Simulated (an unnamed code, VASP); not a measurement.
# S (random packing of S): VASP beside the unnamed code, part 2 of 2

Aim: how closely do two programs agree when they are given the same cell, functional and k mesh? The cell is taken from a series of runs on this material, whose earlier steps may have relaxed, scaled, displaced or heated it; both programs get it as it stands.

VASP 6.6.1 and the unnamed code.

So far. Step 2 (VASP: single point, PBE, pair 1): The run ends at a pressure of -10.06 GPa, with forces up to 3.2 eV/Å. Step 3 (unnamed code: single point, PBE, pair 1): The run ends at a pressure of -10.00 GPa, with forces up to 3.2 eV/Å.

### 5. VASP: single point, PBE, pair 2

Level of this step: PBE; plane waves and PAW (S) (VASP).

With cell and atoms fixed, the geometry can't cause a difference; cores, projectors, grids and the points listed under the comparison can.

File INCAR:

```
SYSTEM = S
PREC = Accurate
ENCUT = 500
EDIFF = 1E-06
NELM = 120
ISMEAR = -1
SIGMA = 0.05
LREAL = Auto
ALGO = Normal
GGA = PE
NBANDS = 288
LORBIT = 11
LWAVE = .FALSE.
LCHARG = .FALSE.
ISIF = 2
LASPH = .TRUE.
GGA_COMPAT = .FALSE.
NCORE = 2
```

File POSCAR:

```
S
1.0
   13.3061000000      0.0000000000      0.0000000000
    0.0000000000     13.3061000000      0.0000000000
    0.0000000000      0.0000000000     13.3061000000
S
77
Direct
    0.4408000000      0.3961000000      0.8876300000
    0.5387700000      0.4889200000      0.2510700000
    0.1900000000      0.8061500000      0.4229500000
    0.2602900000      0.9738600000      0.9739400000
    0.8390500000      0.1915100000      0.8883100000
    0.3651000000      0.6197500000      0.3081600000
    0.1216700000      0.2604900000      0.6520200000
    0.4179700000      0.0563300000      0.2891200000
    0.8699700000      0.2313800000      0.4281400000
    0.6431400000      0.0766200000      0.6513400000
    0.3932700000      0.4178200000      0.0746700000
    0.3924900000      0.8668500000      0.2730700000
    0.4523900000      0.4873000000      0.5197700000
    0.6599400000      0.0778500000      0.1564400000
    0.3649200000      0.9672700000      0.5418800000
    0.4265500000      0.8857300000      0.0299300000
    0.9511100000      0.7609200000      0.9485200000
    0.9352400000      0.1359400000      0.6024900000
    0.7742500000      0.6560200000      0.8829500000
    0.8911400000      0.7028700000      0.6508500000
    0.8209500000      0.8011100000      0.2179400000
    0.7448900000      0.5049600000      0.7027400000
    0.1178400000      0.3031300000      0.4446600000
    0.5440700000      0.8840100000      0.6601000000
    0.0166800000      0.5448500000      0.1492100000
    0.1192400000      0.1767400000      0.1259600000
    0.8543400000      0.5138700000      0.2416600000
    0.4159000000      0.7316600000      0.6974400000
    0.2065900000      0.9360200000      0.2795700000
    0.8781100000      0.9794200000      0.1602700000
    0.2099400000      0.5785300000      0.5180000000
    0.5224600000      0.6706600000      0.1354900000
    0.6121300000      0.1720300000      0.4905600000
    0.4288400000      0.1246400000      0.9021900000
    0.7697200000      0.6991200000      0.3790400000
    0.9651900000      0.9403700000      0.8653900000
    0.6598200000      0.3415400000      0.7882600000
    0.9425900000      0.4669900000      0.0020700000
    0.8577500000      0.4464700000      0.4473800000
    0.3838100000      0.2684300000      0.7163800000
    0.5788400000      0.5836000000      0.9034600000
    0.0219200000      0.2740200000      0.9590500000
    0.6547400000      0.5486000000      0.4568800000
    0.0641400000      0.9832500000      0.6624900000
    0.4019700000      0.5197700000      0.7120800000
    0.2204100000      0.5357200000      0.1354300000
    0.6813000000      0.1053100000      0.8354600000
    0.6230200000      0.9982300000      0.4133000000
    0.6155300000      0.3073600000      0.3234400000
    0.2049800000      0.1237800000      0.7996800000
    0.2123600000      0.7950100000      0.7206600000
    0.9182700000      0.4268400000      0.6479700000
    0.9565000000      0.6209900000      0.4552000000
    0.8128400000      0.2627300000      0.2126300000
    0.7039900000      0.6766200000      0.1018400000
    0.5685600000      0.8844300000      0.2029000000
    0.5354400000      0.7124400000      0.4724400000
    0.0649400000      0.0651000000      0.9846500000
    0.6328100000      0.4365000000      0.0820800000
    0.2288300000      0.1324900000      0.3624900000
    0.6089900000      0.7317200000      0.2963000000
    0.4930100000      0.1920500000      0.1022800000
    0.0254100000      0.4872300000      0.3327100000
    0.3516800000      0.2711100000      0.4209600000
    0.2241700000      0.3217700000      0.2635900000
    0.1902500000      0.4502300000      0.8531000000
    0.0368600000      0.9184100000      0.4754600000
    0.7978000000      0.9057300000      0.7856200000
    0.2399800000      0.2574900000      0.9929900000
    0.6911600000      0.7236600000      0.6691600000
    0.4985100000      0.7987900000      0.8765000000
    0.1121100000      0.6170400000      0.7921900000
    0.2513800000      0.7676000000      0.1330600000
    0.7984700000      0.8873100000      0.4987000000
    0.0776700000      0.7521200000      0.2140800000
    0.3390400000      0.6233700000      0.9382900000
    0.6655500000      0.8401900000      0.9733400000
```

File KPOINTS:

```
Automatic mesh
0
Gamma
1 1 1
0 0 0
```

Potentials, in the order of the species: S (PBE family, release 64).

On the command line:

```bash
mpirun -np 8 vasp_gam
```

Numbers of over 12 decimals in the logs are rounded to 6 here.

The log of the run:

```text
[... set-up lines as in an earlier step ...]
 entering main loop
       N       E                     dE             d eps       ncg     rms          rms(c)
DAV:   1     0.381670517201E+04    0.38167E+04   -0.20701E+05   576   0.138E+03
DAV:   2     0.229607823564E+03   -0.35871E+04   -0.34682E+04   792   0.253E+02
DAV:   3    -0.186875912204E+03   -0.41648E+03   -0.40035E+03   608   0.933E+01
DAV:   4    -0.212342585425E+03   -0.25467E+02   -0.23305E+02   960   0.209E+01
[...]
DAV:  27    -0.207537280581E+03   -0.34860E-05   -0.63873E-06   528   0.481E-03    0.898E-03
DAV:  28    -0.207537283105E+03   -0.25245E-05   -0.33614E-06   352   0.383E-03    0.607E-03
DAV:  29    -0.207537284006E+03   -0.90070E-06   -0.16268E-06   336   0.275E-03
   1 F= -.20753728E+03 E0= -.20706413E+03  d E =-.946309E+00
```

Parts of OUTCAR (step 5):

```text
  FREE ENERGIE OF THE ION-ELECTRON SYSTEM (eV)
  ---------------------------------------------------
  free  energy   TOTEN  =      -207.5372840059 eV

  energy  without entropy=     -206.5909749803  energy(sigma->0) =     -207.06412949

[... 1 part as in an earlier step ...]
```

The run ends at a pressure of -9.97 GPa, with forces up to 3.1 eV/Å.

### 6. The unnamed code: single point, PBE, pair 2

The same cell, functional, mesh and smearing now go to the unnamed code, which takes its cutoff from its data sets.

The cell is taken from a series of runs on this material, whose earlier steps may have relaxed, scaled, displaced or heated it; both programs get it as it stands.

File input.yaml:

```yaml
crystal:
  lattice:
    - [13.3061, 0.0, 0.0]
    - [0.0, 13.3061, 0.0]
    - [0.0, 0.0, 13.3061]
  atoms:
    - { symbol: S, position: [0.4408, 0.3961, 0.88763] }
    - { symbol: S, position: [0.53877, 0.48892, 0.25107] }
    - { symbol: S, position: [0.19, 0.80615, 0.42295] }
    - { symbol: S, position: [0.26029, 0.97386, 0.97394] }
    - { symbol: S, position: [0.83905, 0.19151, 0.88831] }
    - { symbol: S, position: [0.3651, 0.61975, 0.30816] }
    - { symbol: S, position: [0.12167, 0.26049, 0.65202] }
    - { symbol: S, position: [0.41797, 0.05633, 0.28912] }
    - { symbol: S, position: [0.86997, 0.23138, 0.42814] }
    - { symbol: S, position: [0.64314, 0.07662, 0.65134] }
    - { symbol: S, position: [0.39327, 0.41782, 0.07467] }
    - { symbol: S, position: [0.39249, 0.86685, 0.27307] }
    - { symbol: S, position: [0.45239, 0.4873, 0.51977] }
    - { symbol: S, position: [0.65994, 0.07785, 0.15644] }
    - { symbol: S, position: [0.36492, 0.96727, 0.54188] }
    - { symbol: S, position: [0.42655, 0.88573, 0.02993] }
    - { symbol: S, position: [0.95111, 0.76092, 0.94852] }
    - { symbol: S, position: [0.93524, 0.13594, 0.60249] }
    - { symbol: S, position: [0.77425, 0.65602, 0.88295] }
    - { symbol: S, position: [0.89114, 0.70287, 0.65085] }
    - { symbol: S, position: [0.82095, 0.80111, 0.21794] }
    - { symbol: S, position: [0.74489, 0.50496, 0.70274] }
    - { symbol: S, position: [0.11784, 0.30313, 0.44466] }
    - { symbol: S, position: [0.54407, 0.88401, 0.6601] }
    - { symbol: S, position: [0.01668, 0.54485, 0.14921] }
    - { symbol: S, position: [0.11924, 0.17674, 0.12596] }
    - { symbol: S, position: [0.85434, 0.51387, 0.24166] }
    - { symbol: S, position: [0.4159, 0.73166, 0.69744] }
    - { symbol: S, position: [0.20659, 0.93602, 0.27957] }
    - { symbol: S, position: [0.87811, 0.97942, 0.16027] }
    - { symbol: S, position: [0.20994, 0.57853, 0.518] }
    - { symbol: S, position: [0.52246, 0.67066, 0.13549] }
    - { symbol: S, position: [0.61213, 0.17203, 0.49056] }
    - { symbol: S, position: [0.42884, 0.12464, 0.90219] }
    - { symbol: S, position: [0.76972, 0.69912, 0.37904] }
    - { symbol: S, position: [0.96519, 0.94037, 0.86539] }
    - { symbol: S, position: [0.65982, 0.34154, 0.78826] }
    - { symbol: S, position: [0.94259, 0.46699, 0.00207] }
    - { symbol: S, position: [0.85775, 0.44647, 0.44738] }
    - { symbol: S, position: [0.38381, 0.26843, 0.71638] }
    - { symbol: S, position: [0.57884, 0.5836, 0.90346] }
    - { symbol: S, position: [0.02192, 0.27402, 0.95905] }
    - { symbol: S, position: [0.65474, 0.5486, 0.45688] }
    - { symbol: S, position: [0.06414, 0.98325, 0.66249] }
    - { symbol: S, position: [0.40197, 0.51977, 0.71208] }
    - { symbol: S, position: [0.22041, 0.53572, 0.13543] }
    - { symbol: S, position: [0.6813, 0.10531, 0.83546] }
    - { symbol: S, position: [0.62302, 0.99823, 0.4133] }
    - { symbol: S, position: [0.61553, 0.30736, 0.32344] }
    - { symbol: S, position: [0.20498, 0.12378, 0.79968] }
    - { symbol: S, position: [0.21236, 0.79501, 0.72066] }
    - { symbol: S, position: [0.91827, 0.42684, 0.64797] }
    - { symbol: S, position: [0.9565, 0.62099, 0.4552] }
    - { symbol: S, position: [0.81284, 0.26273, 0.21263] }
    - { symbol: S, position: [0.70399, 0.67662, 0.10184] }
    - { symbol: S, position: [0.56856, 0.88443, 0.2029] }
    - { symbol: S, position: [0.53544, 0.71244, 0.47244] }
    - { symbol: S, position: [0.06494, 0.0651, 0.98465] }
    - { symbol: S, position: [0.63281, 0.4365, 0.08208] }
    - { symbol: S, position: [0.22883, 0.13249, 0.36249] }
    - { symbol: S, position: [0.60899, 0.73172, 0.2963] }
    - { symbol: S, position: [0.49301, 0.19205, 0.10228] }
    - { symbol: S, position: [0.02541, 0.48723, 0.33271] }
    - { symbol: S, position: [0.35168, 0.27111, 0.42096] }
    - { symbol: S, position: [0.22417, 0.32177, 0.26359] }
    - { symbol: S, position: [0.19025, 0.45023, 0.8531] }
    - { symbol: S, position: [0.03686, 0.91841, 0.47546] }
    - { symbol: S, position: [0.7978, 0.90573, 0.78562] }
    - { symbol: S, position: [0.23998, 0.25749, 0.99299] }
    - { symbol: S, position: [0.69116, 0.72366, 0.66916] }
    - { symbol: S, position: [0.49851, 0.79879, 0.8765] }
    - { symbol: S, position: [0.11211, 0.61704, 0.79219] }
    - { symbol: S, position: [0.25138, 0.7676, 0.13306] }
    - { symbol: S, position: [0.79847, 0.88731, 0.4987] }
    - { symbol: S, position: [0.07767, 0.75212, 0.21408] }
    - { symbol: S, position: [0.33904, 0.62337, 0.93829] }
    - { symbol: S, position: [0.66555, 0.84019, 0.97334] }
kpoints:
  mp_grid: { grid: [1, 1, 1] }
hamiltonian:
  xc: pbe
scf:
  occupations: { method: fermi_dirac, width: 0.05 }
output:
  forces: true
  eigenvalues: true
  populations: true
  stress: true
```

On the command line:

```bash
dft run input.yaml --threads 4 --pin off --max-ram 15872MiB --backend cpu --events-out ev --progress --plain --runs-dir out
```

The log of the run:

```text
[...]
Crystal: 77 atoms, lattice volume = 2355.876 Å³
Basis set: ecut = 420 eV, 46297 PW (Γ), exchange–correlation on 180×180×180 points (8 copies of the dense FFT grid, shifted against one another)
Bands: 308, of which v1, the nominal top of the filled ones, is band 231 counted from 1 (230 counted from 0)
Symmetry: 1 space group operations
[...]
k-points: 1
[...]
--- Löwdin populations: 77 sites ---
  site symbol       q [e]
     0      S      5.8951
     1      S      5.9127
     2      S      5.8718
     3      S      6.0414
     4      S      6.0636
     5      S      6.1233
     6      S      6.0074
     7      S      5.9801
[...]
73      S      6.0714
    74      S      6.0319
    75      S      6.0958
    76      S      5.9669
  spilling = 0.004264 (of n_electrons = 462.000000)
[key lines of the parts left out:]
SCF converged after 12 iterations
Free energy (F): -69349.751834 eV
Fermi energy:    1.344058 eV
P = ⅓ Tr σ = -9.9099 GPa (-99.099 kbar)
```

Run time: 27 s. Hardware: 4 threads of Arm Neoverse V1, shared host; peak memory 2.2 GiB.

The run ends at a pressure of -9.91 GPa, with forces up to 3.1 eV/Å.

### 7. Comparison

Compared:

```csv
quantity,unnamed code,VASP,difference
pressure (GPa),-9.91,-9.97,+0.06
```

Forces on 9 of the 77 atoms, those with the largest forces and the largest differences (eV/Å; atoms numbered as in POSCAR):

```csv
atom,"unnamed code x, y, z","VASP x, y, z"
S3,"-1.466, 2.080, -0.432","-1.475, 2.102, -0.441"
S12,"0.075, 2.772, -0.578","0.087, 2.795, -0.576"
S26,"1.047, 0.528, -2.332","1.052, 0.515, -2.364"
S27,"1.458, -0.566, 0.830","1.490, -0.572, 0.834"
S36,"-2.046, -2.262, -0.253","-2.068, -2.282, -0.253"
S52,"-2.363, 0.898, -0.739","-2.381, 0.906, -0.743"
S66,"-0.584, 2.640, -0.658","-0.589, 2.657, -0.663"
S71,"0.672, 0.153, 1.398","0.678, 0.169, 1.423"
S75,"2.450, -0.160, -1.132","2.467, -0.151, -1.137"
```

The forces differ by 10 meV/Å r.m.s., which is 1.1 % of the r.m.s. force of 0.979 eV/Å (both taken over all components).

### 8. Outcome

| Quantity | Value |
| --- | --- |
| r.m.s. force difference (single point, PBE, pair 1) | 1.0 % of the r.m.s. force |
| r.m.s. force difference (single point, PBE, pair 2) | 1.1 % of the r.m.s. force |

The r.m.s. force difference is 1.1 % of the r.m.s. force (single point, PBE, pair 2), within the 3 % picked in this series as the mark of a large difference. Such differences can come from data sets, numerical settings and the points named under the comparisons, not from the functional's error against experiment.

[Lines on the potential files, build, host, timing and source positions are cut from VASP's logs without a mark.]

[Logs are printed without paths, hosts, clocks, repeated set-up lines and the standing remarks that a program may print on its own settings, such as how far it seeks lower states.]

[Hosts, paths, dates, database ids (printed as entryN), source tags and the programs' standing remarks are cut or masked in the printed files.]

[VASP runs that did not converge can be left out without a line of their own.]
